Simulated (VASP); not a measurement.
Computed with PBE GGA, VASP's PBE PAW potentials (set 64) (plane waves; VASP 6.6.1).

VASP ran on this input.

POSCAR:
```
Ga35GeN35
1.0
  4.8683178927  -8.4321738171   0.0000000000
  4.8683178927   8.4321738171   0.0000000000
  0.0000000000   0.0000000000  10.5562839806
Ga N Ge
35 35 1
Cartesian
  1.6261473838  -0.9151885781   2.6419367476
  1.6273488987   0.9369357877  10.5454393443
  1.6294156336  -0.9414307594   7.9197363237
  1.6561421891   1.0703031974   5.2950613584
  3.2525022645   1.8634034101   2.6833146266
  3.2476558929   3.7428173268  10.5475037671
  3.2578313497   1.8676804119   7.9113920319
  3.1457415301   3.6537870257   5.2985119870
  4.8488022565   4.6693403495   2.6426631497
  4.8748995323   6.5541306481   0.0149102708
  4.8751783818   4.6824911687   7.9218158282
  4.8785930633   6.5520085642   5.2767400250
  3.2343576046  -3.7427558259   2.6353821556
  3.2455870677  -1.8724756981   0.0034953535
  3.2438969114  -3.7471027608   7.9213692985
  3.2350635978  -1.8513688034   5.2831306346
  4.8753246095  -0.9283252363   2.6262603133
  4.8751329798   0.9322833509  10.5383339940
  4.8825464743  -0.9557572167   7.9137508896
  6.4848107001   1.8619858150   2.6258383100
  6.4895345691   3.7460578753   0.0040561159
  6.5145085024   1.8717965733   7.9148877559
  6.4650294801   3.7446011380   5.2834769536
  4.8687335823  -6.5550331209   2.6233172414
  4.8656085706  -4.6829397519  10.5539641295
  4.8749941364  -6.5533493920   7.9222528352
  4.8339467086  -4.6654806274   5.2745772155
  6.4871149645  -3.7522219091   2.6229648832
  6.4933883417  -1.8761749602  10.5527238907
  6.4888918562  -3.7547889705   7.9233511437
  6.5234223433  -1.8753276869   5.2943082108
  8.1183401703  -0.9406447991   2.6315894400
  8.1167240041   0.9354662647  10.5526356148
  8.1323109530  -0.9469835820   7.9276586438
  8.1312828553   0.9098068081   5.2940611853
  1.6387096141  -0.8608188868   4.6397782189
  1.6094987847   0.9377345253   1.9649206113
  1.6234185626  -0.9419445242   9.9066144966
  1.6263800324   0.9323942492   7.2881862915
  3.2374471520   3.7527815558   1.9676788353
  3.2545882997   1.8677485177   9.8925446221
  3.2509619856   3.7487231581   7.2902100705
  4.8095613739   4.6321489315   4.6398444595
  4.8787618469   6.5511054430   2.0071519343
  4.8728267486   4.6858124822   9.9075241147
  4.8809918081   6.5514385307   7.2602121115
  3.2065464642  -3.7267722087   4.6254686080
  3.2474100458  -1.8661072339   1.9973572176
  3.2421213321  -3.7460876173   9.9078824530
  3.2530256213  -1.8748596195   7.2640405305
  4.8908056559  -0.9116625997   4.6451662581
  4.8875755484   0.9241638269   1.9512524087
  4.8702181909  -0.9447259695   9.8942820735
  4.9055179039   0.9162760570   7.2349742713
  6.4796152244   1.8414051605   4.6450263704
  6.4839935646   3.7410530951   1.9978782821
  6.4981178366   1.8751656577   9.8947175635
  6.4945723507   3.7425645513   7.2648453184
  4.8329150293  -6.5355266654   4.6110355868
  4.8565487191  -4.6793426616   1.9844620295
  4.8678308428  -6.5547199120   9.9040501567
  4.8630259942  -4.6819711498   7.2612249321
  6.4522614304  -3.7287752126   4.6112460179
  6.4923216748  -1.8746243728   1.9868392751
  6.4878375679  -3.7497412580   9.9048948821
  6.5086680672  -1.8820321817   7.2721395132
  8.1310250360  -0.9470984088   4.6218611880
  8.1127500118   0.9347603248   1.9870452219
  8.1219991834  -0.9416742410   9.9125799498
  8.1298840075   0.9270968760   7.2718394678
  4.7881676804   0.9830737683   5.2381420927
```

### INCAR
```
SYSTEM = Ga35GeN35
PREC = Normal
ENCUT = 400
EDIFF = 1E-6
NELM = 100
ALGO = Fast
LREAL = Auto
LASPH = .TRUE.
ISMEAR = 0
SIGMA = 0.05
GGA = PE
LMAXMIX = 4
LWAVE = .TRUE.
LCHARG = .FALSE.
NELMIN = 4
ISYM = 0
NELECT = 285.0
ISPIN = 2
NUPDOWN = 3
MAGMOM = 71*0.0423
LORBIT = 11
LHYPERFINE = .TRUE.
```

KPOINTS:
```
Automatic mesh
0
Gamma
1 1 1
0 0 0
```

POTCAR, in this order: Ga N Ge (PBE.64 set). Program: vasp_gam. Read from the step before: WAVECAR.

The cell is charged, with a uniform compensating background. NUPDOWN holds its moment at 3 μB, a high-spin state that needn't be the ground state.  The supercell is sampled at Γ alone, which is coarse: total energies, pressure and levels can be off, energies of defects by several tenths of an eV.

Question: What does the run give for the energy per atom (σ→0)?

Answer: 
```yaml
energy per atom (σ→0): -5.882 eV/atom
```

### OSZICAR
```
       N       E                     dE             d eps       ncg     rms          rms(c)
DAV:   1    -0.417587226075E+03   -0.41759E+03   -0.20629E-05   848   0.142E-02    0.640E-03
RMM:   2    -0.417587224239E+03    0.18356E-05   -0.82187E-06   645   0.470E-03    0.154E-03
RMM:   3    -0.417587224451E+03   -0.21205E-06   -0.40526E-06   680   0.317E-03    0.155E-03
RMM:   4    -0.417587224402E+03    0.49107E-07   -0.33431E-07   481   0.121E-03
   1 F= -.41758722E+03 E0= -.41758722E+03  d E =-.361779E-14  mag=     3.0000
```

The cell is a supercell with a defect, built from GaN (wurtzite): Ge_Ga-vac_N, charge -1.
